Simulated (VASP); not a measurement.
# C64N (a cell with a defect) in VASP: settings compared

The runs below take C64N (a cell with a defect) through single point, with PBEsol, r2SCAN.

All numbers are computed with VASP 6.6.1; they aren't measurements. Logs are shortened: lines on timing, memory, paths and dates and some standing lists are left out, and cuts for length are marked.

## (1) The cell of the first run

The cell holds a defect, 65 atoms: a = 7.108 Å, b = 7.108 Å, c = 7.108 Å, α = 90.00°, β = 90.00°, γ = 90.00°.

## (2) Single point, PBEsol

File INCAR:

```
  PREC = Accurate
  ENCUT = 520
  EDIFF = 1E-6
  ISMEAR = -1
  SIGMA = 0.05
  LREAL = Auto
  LASPH = True
  NELM = 80
  ALGO = Normal
  ISIF = 2
  LWAVE = False
  LCHARG = False
  GGA = PS
  NELECT = 260.0
  ISYM = 0
  NBANDS = 168
```

File KPOINTS:

```
Automatic mesh
0
Gamma
  1 1 1
  0.25 0.25 0.25
```

File POSCAR:

```
C64N
1.0
    7.1076060000      0.0000000000      0.0000000000
    0.0000000000      7.1076060000      0.0000000000
    0.0000000000      0.0000000000      7.1076060000
C N
64 1
Direct
    0.9998860000      0.0004630000      0.9996650000
    0.9997410000      0.0016980000      0.4989760000
    0.9995070000      0.5007180000      0.9994410000
    0.0000990000      0.5004160000      0.4998050000
    0.4995810000      0.0008230000      0.9998400000
    0.4997780000      0.0001400000      0.4997640000
    0.4998940000      0.5002550000      0.0001460000
    0.5017840000      0.4160450000      0.5021100000
    0.1243830000      0.1269270000      0.1245020000
    0.1224640000      0.1246000000      0.6259730000
    0.1251390000      0.6266030000      0.1252720000
    0.1278260000      0.6248930000      0.6220470000
    0.6255270000      0.1226310000      0.1208450000
    0.6277330000      0.1192910000      0.6281120000
    0.6230760000      0.6257790000      0.1259250000
    0.6263660000      0.6531720000      0.6339550000
    0.2493820000      0.2511290000      0.0005580000
    0.2463510000      0.2418580000      0.4977120000
    0.2493910000      0.7505040000      0.9984980000
    0.2426970000      0.7613510000      0.4971440000
    0.7505980000      0.2508640000      0.9994670000
    0.7553380000      0.2397480000      0.5006620000
    0.7498390000      0.7499510000      0.0009190000
    0.7552810000      0.7593710000      0.5005020000
    0.3762790000      0.3756790000      0.1254890000
    0.3752910000      0.3491790000      0.6383580000
    0.3742800000      0.8801300000      0.1194720000
    0.3726580000      0.8807410000      0.6269840000
    0.8747230000      0.3763680000      0.1257090000
    0.8734710000      0.3758620000      0.6230620000
    0.8752110000      0.8749970000      0.1246540000
    0.8792070000      0.8781250000      0.6260360000
    0.2471190000      0.9999590000      0.2470630000
    0.2480030000      0.0014390000      0.7515090000
    0.2532220000      0.5034730000      0.2519240000
    0.2549470000      0.4985660000      0.7473930000
    0.7516470000      0.0013160000      0.2479010000
    0.7525610000      0.9988870000      0.7523290000
    0.7458440000      0.4983290000      0.2531040000
    0.7452760000      0.5009290000      0.7465700000
    0.3729540000      0.1199920000      0.3720110000
    0.3745610000      0.1219850000      0.8799110000
    0.3696980000      0.6567590000      0.3637040000
    0.3766960000      0.6259970000      0.8749110000
    0.8784570000      0.1237670000      0.3742680000
    0.8758550000      0.1265020000      0.8754200000
    0.8728460000      0.6248090000      0.3772490000
    0.8741340000      0.6260950000      0.8738130000
    0.0010510000      0.2517550000      0.2497970000
    0.9991270000      0.2517760000      0.7498090000
    0.9978510000      0.7501190000      0.2499160000
    0.0017630000      0.7494230000      0.7491060000
    0.4980670000      0.2385320000      0.2418920000
    0.5017870000      0.2366260000      0.7594770000
    0.4990920000      0.7626920000      0.2399740000
    0.5000040000      0.7615980000      0.7587930000
    0.1273420000      0.3771490000      0.3766360000
    0.1257440000      0.3765030000      0.8745250000
    0.1199280000      0.8797160000      0.3740100000
    0.1245930000      0.8750150000      0.8748900000
    0.6294940000      0.3486020000      0.3665520000
    0.6239440000      0.3746960000      0.8754730000
    0.6268370000      0.8805880000      0.3725440000
    0.6256900000      0.8791320000      0.8800420000
    0.4943710000      0.5925950000      0.4980250000
```

Potentials or basis: VASP PAW PBE potentials, release 64 (C, N).

Launch:

```sh
> cat potpaw_PBE.64/C/POTCAR potpaw_PBE.64/N/POTCAR > POTCAR
> mpirun -np 1 vasp_std > vasp.out
```

OUTCAR:

```text
PREC = Accurate
   ENCUT = 520
   EDIFF = 1E-6
   ISMEAR = -1
   LREAL = Auto
   LASPH = True
   NELM = 80
   ISIF = 2
   GGA = PS
   NELECT = 260.0
   ISYM = 0

 ion  position               nearest neighbor table
   1  1.000  0.000  1.000-  46 1.54  60 1.54  31 1.54   9 1.54
   2  1.000  0.002  0.499-  59 1.51  45 1.51  32 1.52  10 1.53
   3  1.000  0.501  0.999-  58 1.54  29 1.54  48 1.54  11 1.55
   4  0.000  0.500  0.500-  57 1.53  47 1.54  30 1.54  12 1.54
   5  0.500  0.001  1.000-  27 1.50  42 1.50  64 1.51  13 1.51
   6  0.500  0.000  0.500-  28 1.53  63 1.53  41 1.54  14 1.54
   7  0.500  0.500  0.000-  25 1.53  44 1.54  62 1.54  15 1.54
   8  0.502  0.416  0.502-  65 1.26  26 1.40  61 1.41
   9  0.124  0.127  0.125-  33 1.53  17 1.53  49 1.53   1 1.54
  10  0.122  0.125  0.626-  18 1.52   2 1.53  34 1.54  50 1.54
  11  0.125  0.627  0.125-  19 1.54  51 1.54   3 1.55  35 1.55
  12  0.128  0.625  0.622-   4 1.54  20 1.55  52 1.55  36 1.55
  13  0.626  0.123  0.121-  53 1.50   5 1.51  37 1.54  21 1.54
  14  0.628  0.119  0.628-  38 1.52  54 1.54  22 1.54   6 1.54
[... 48 lines left out ...]
  63  0.627  0.881  0.373-  37 1.52   6 1.53  24 1.55  55 1.55
  64  0.626  0.879  0.880-  56 1.50   5 1.51  23 1.54  38 1.54
  65  0.494  0.593  0.498-   8 1.26  43 1.38  16 1.41

IMPORTANT INFORMATION: All symmetrisations will be switched off!
NOSYMM: (Re-)initialisation of all symmetry stuff for point group C_1.

----------------------------------------------------------------------------------------

                                     Primitive cell

  volume of cell :     359.0625

  direct lattice vectors                    reciprocal lattice vectors
     7.107606000  0.000000000  0.000000000     0.140694349  0.000000000  0.000000000
     0.000000000  7.107606000  0.000000000     0.000000000  0.140694349  0.000000000
     0.000000000  0.000000000  7.107606000     0.000000000  0.000000000  0.140694349

  length of vectors
     7.107606000  7.107606000  7.107606000     0.140694349  0.140694349  0.140694349

  position of ions in fractional coordinates (direct lattice)
     0.999886000  0.000463000  0.999665000
     0.999741000  0.001698000  0.498976000
     0.999507000  0.500718000  0.999441000
     0.000099000  0.500416000  0.499805000
     0.499581000  0.000823000  0.999840000
     0.499778000  0.000140000  0.499764000
[... 57 lines left out ...]
     0.625690000  0.879132000  0.880042000
     0.494371000  0.592595000  0.498025000

  ion indices of the primitive-cell ions
   primitive index   ion index
                 1           1
                 2           2
                 3           3
                 4           4
                 5           5
                 6           6
[... 57 lines left out ...]
                64          64
                65          65

----------------------------------------------------------------------------------------

 KPOINTS: Automatic mesh

Automatic generation of k-mesh.
 Grid dimensions read from file:
 generate k-points for:    1    1    1

 Generating k-lattice:

  Cartesian coordinates                     Fractional coordinates (reciprocal lattice)
     0.140694349  0.000000000  0.000000000     1.000000000  0.000000000  0.000000000
     0.000000000  0.140694349  0.000000000     0.000000000  1.000000000  0.000000000
     0.000000000  0.000000000  0.140694349     0.000000000  0.000000000  1.000000000

  Length of vectors
     0.140694349  0.140694349  0.140694349

  Shift w.r.t. Gamma in fractional coordinates (k-lattice)
     0.250000000  0.250000000  0.250000000

 Subroutine IBZKPT returns following result:
 ===========================================

 Found      4 irreducible k-points:

 Following reciprocal coordinates:
            Coordinates               Weight
  0.250000  0.250000  0.250000      2.000000
 -0.250000  0.250000  0.250000      2.000000
 -0.250000 -0.250000  0.250000      2.000000
  0.250000 -0.250000  0.250000      2.000000
   k-points           NKPTS =      4   k-points in BZ     NKDIM =      4   number of bands    NBANDS=    168
   number of dos      NEDOS =    301   number of ions     NIONS =     65
   total plane-waves  NPLWV = 157464
   dimension x,y,z NGX =    54 NGY =   54 NGZ =   54
   dimension x,y,z NGXF=   108 NGYF=  108 NGZF=  108
   ions per type =              64   1
   NGX,Y,Z   is equivalent  to a cutoff of  12.63, 12.63, 12.63 a.u.
   NGXF,Y,Z  is equivalent  to a cutoff of  25.26, 25.26, 25.26 a.u.
 SYSTEM =  unknown system
   PREC   = accura    normal or accurate (medium, high low for compatibility)
   ISTART =      0    job   : 0-new  1-cont  2-samecut
   ICHARG =      2    charge: 1-file 2-atom 10-const
   ISPIN  =      1    spin polarized calculation?
   LNONCOLLINEAR =      F non collinear calculations
   LSORBIT =      F    spin-orbit coupling
   LASPH  =      T    aspherical Exc in radial PAW
   ENCUT  =  520.0 eV  38.22 Ry    6.18 a.u.  13.22 13.22 13.22*2*pi/ulx,y,z
   NELM   =     80;   NELMIN=  2; NELMDL= -5     # of ELM steps
   EDIFF  = 0.1E-05   stopping-criterion for ELM
   LREAL  =      T    real-space projection
   EDIFFG = 0.1E-04   stopping-criterion for IOM
   NSW    =      0    number of steps for IOM
   IBRION =     -1    ionic relax: 0-MD 1-quasi-New 2-CG
   NFREE  =      0    steps in history (QN), initial steepest desc. (CG)
   ISIF   =      2    stress and relaxation
   ISYM   =      0    0-nonsym 1-usesym 2-fastsym
   POTIM  = 0.5000    time-step for ionic-motion
   TEBEG  =    0.0;   TEEND  =   0.0 temperature during run
   PSTRESS=    0.0 pullay stress
   NELECT =     260.0000    total number of electrons
   NUPDOWN=      -1.0000    fix difference up-down
   EMIN   =  10.00;   EMAX   =-10.00  energy-range for DOS
   EFERMI =   0.00;   METHOD = LEGACY
   ISMEAR =    -1;   SIGMA  =   0.05  broadening in eV -4-tet -1-fermi 0-gaus
   EFERMI_NEDOS =   21; number of points for ismear=-14 and -15
   IALGO  =     38    algorithm
   IMIX   =      4    mixing-type and parameters
     AMIX     =   0.40;   BMIX     =  1.00
     AMIX_MAG =   1.60;   BMIX_MAG =  1.00
  volume/ion in A,a.u.               =       5.52        37.28
  Fermi-wavevector in a.u.,A,eV,Ry     =   1.470086  2.778059 29.404251  2.161151
  Thomas-Fermi vector in A             =   2.585385
   LORBIT       =      0    0 simple, 1 ext, 2 COOP (PROOUT), +10 PAW based schemes
   GGA     = PS    functional components
   LHFCALC =     F    Hartree Fock is set to
   AEXX    =    0.0000 exact exchange contribution
   IVDW    =     0    specifies the selected vdW correction
   LEPSILON=     F    determine dielectric tensor
   LRPA    =     F    only Hartree local field effects (RPA)
 non-spin polarized calculation
  energy-cutoff  :      520.00
  volume of cell :      359.06
 maximum number of plane-waves:      9651
 NGX is ok and might be reduce to    54
   NGX = 27   NGY = 27   NGZ = 27

 number of electron     259.9999994 magnetization

 Free energy of the ion-electron system (eV)
  ---------------------------------------------------
  ext. energy  EPLUGINS =         0.00000000
  ---------------------------------------------------
  free energy    TOTEN  =      -625.53235624 eV

  energy without entropy =     -625.53184561  energy(sigma->0) =     -625.53210093

 E-fermi :  10.4558     XC(G=0): -13.5459

 val. band max:       10.0744209209   @ k =   0.2500  -0.2500   0.2500
 cond. band min:      10.8285427096   @ k =   0.2500  -0.2500   0.2500
 fundamental gap:      0.7541217887
 Fermi energy:        10.4558471124

 k-point     1 :       0.2500    0.2500    0.2500
  band No.  band energies     occupation
      1     -12.8026      2.00000
      2     -11.0230      2.00000
      3     -10.2895      2.00000
      4     -10.1498      2.00000
      5      -9.5391      2.00000
      6      -9.1150      2.00000
[... 134 lines left out ...]
    141      16.0283      0.00000
    142      16.3532      0.00000

 k-point     2 :      -0.2500    0.2500    0.2500
  band No.  band energies     occupation
      1     -12.8030      2.00000
      2     -11.0174      2.00000
      3     -10.2587      2.00000
      4     -10.1890      2.00000
      5      -9.5525      2.00000
      6      -9.0898      2.00000
[... 134 lines left out ...]
    141      16.2103      0.00000
    142      16.3772      0.00000

 k-point     3 :      -0.2500   -0.2500    0.2500
  band No.  band energies     occupation
      1     -12.8030      2.00000
      2     -11.0175      2.00000
      3     -10.2558      2.00000
      4     -10.1927      2.00000
      5      -9.5500      2.00000
      6      -9.0948      2.00000
[... 134 lines left out ...]
    141      16.2110      0.00000
    142      16.3612      0.00000

 k-point     4 :       0.2500   -0.2500    0.2500
  band No.  band energies     occupation
      1     -12.8023      2.00000
      2     -11.0358      2.00000
      3     -10.2551      2.00000
      4     -10.1497      2.00000
      5      -9.5499      2.00000
      6      -9.0994      2.00000
[... 134 lines left out ...]
    141      16.0509      0.00000
    142      16.3368      0.00000
 [bands above 142 left out]

------------------------ aborting loop because EDIFF is reached ----------------------------------------

  FORCE on cell =-STRESS in cart. coord.  units (eV):
  Direction    XX          YY          ZZ          XY          YZ          ZX
  --------------------------------------------------------------------------------------
  -------------------------------------------------------------------------------------
  Total       -4.2635936     41.6706387      9.1241480     -3.0421679     -2.3721269      1.0102112
  in kB      -19.0246356    185.9390911     40.7129780    -13.5744966    -10.5846980      4.5076764
  external PRESSURE =      69.2091445 kB  Pullay stress =       0.0000000 kB

 VOLUME and BASIS-vectors are now :
 -----------------------------------------------------------------------------
  energy-cutoff  :      520.00
  volume of cell :      359.06
      direct lattice vectors                 reciprocal lattice vectors
     7.107606000  0.000000000  0.000000000     0.140694349  0.000000000  0.000000000
     0.000000000  7.107606000  0.000000000     0.000000000  0.140694349  0.000000000
     0.000000000  0.000000000  7.107606000     0.000000000  0.000000000  0.140694349

 POSITION                                       TOTAL-FORCE (eV/Angst)
 -----------------------------------------------------------------------------------
      7.10680      0.00329      7.10522         0.043989      0.052787      0.065534
      7.10577      0.01207      3.54652         0.059137      0.046228      0.329527
      7.10410      3.55891      7.10363         0.086566      0.064038      0.085923
      0.00070      3.55676      3.55242         0.031896      0.055045      0.059892
      3.55082      0.00585      7.10647         0.109078      0.049262      0.070256
      3.55223      0.00100      3.55213         0.081269      0.048011      0.078510
[... 57 lines left out ...]
      4.44716      6.24852      6.25499        -0.090451     -0.032656     -0.005087
      3.51379      4.21193      3.53977         0.546388      0.298444      0.606834
 -----------------------------------------------------------------------------------
    total drift:                               -0.012207     -0.068722      0.008995

  FREE ENERGIE OF THE ION-ELECTRON SYSTEM (eV)
  ---------------------------------------------------
  free  energy   TOTEN  =      -625.5323562384 eV

  energy  without entropy=     -625.5318456133  energy(sigma->0) =     -625.53210093
```

Run time: 8.9 min. Hardware: 1 thread of Intel Xeon Platinum 8259CL at 2.50GHz (Skylake/Cascade Lake), shared host; peak memory 0.46 GiB.

Results:

| Item | Value |
| --- | --- |
| Free energy | -625.5324 eV |
| Largest force | 0.869 eV/Å |

Forces on the atoms (eV/Å):
```
C    0.044  0.053  0.066
C    0.059  0.046  0.330
C    0.087  0.064  0.086
C    0.032  0.055  0.060
C    0.109  0.049  0.070
C    0.081  0.048  0.079
C    0.067  0.074  0.046
C   -0.065 -0.156 -0.217
C   -0.053 -0.056 -0.067
C   -0.036 -0.040 -0.173
C   -0.072 -0.068 -0.071
C   -0.060 -0.054 -0.040
C   -0.052 -0.050 -0.056
C   -0.049 -0.068 -0.064
C   -0.044 -0.072 -0.074
C   -0.144  0.160 -0.393
C    0.059  0.073  0.055
C    0.059 -0.009  0.239
C    0.078  0.077  0.047
C    0.010  0.053  0.222
C    0.065  0.074  0.079
C    0.089  0.065  0.235
C    0.064  0.063  0.040
C    0.023  0.012  0.210
C   -0.035 -0.036 -0.055
C   -0.250 -0.087 -0.241
C   -0.063 -0.099 -0.071
C   -0.028 -0.048 -0.071
C   -0.063 -0.059 -0.069
C   -0.031 -0.050 -0.070
C   -0.055 -0.061 -0.073
C   -0.009 -0.030 -0.213
C    0.051  0.021  0.064
C    0.042  0.065  0.084
C    0.054  0.004  0.034
C    0.009  0.044  0.015
C    0.066  0.071  0.045
C    0.058  0.045  0.063
C    0.000  0.040  0.050
C    0.046  0.060  0.047
C   -0.074  0.024 -0.049
C   -0.050 -0.066 -0.062
C    0.028 -0.225 -0.210
C   -0.030 -0.060 -0.076
C   -0.059 -0.062 -0.162
C   -0.056 -0.050 -0.060
C   -0.066 -0.050 -0.036
C   -0.081 -0.107 -0.069
C    0.065  0.087  0.067
C    0.065  0.058  0.064
C    0.029  0.047  0.067
C    0.014  0.067  0.058
C    0.149  0.019  0.092
C    0.092  0.060  0.124
C    0.032  0.064  0.050
C   -0.025  0.053  0.061
C   -0.039 -0.067 -0.036
C   -0.078 -0.052 -0.061
C   -0.058 -0.110 -0.180
C   -0.064 -0.074 -0.052
C   -0.270  0.036 -0.280
C   -0.067 -0.078 -0.041
C   -0.053 -0.059 -0.060
C   -0.090 -0.033 -0.005
N    0.546  0.298  0.607
```

Caveat: the k points lie up to 0.88 Å⁻¹ apart; the cell carries a net charge on a neutralising background, which shifts energy and pressure; the cell is charged against a uniform background, so pressure and absolute levels hang on convention; the PAW data sets were made with another functional, which shifts forces and pressure a little.

[end of part 1 of 2]
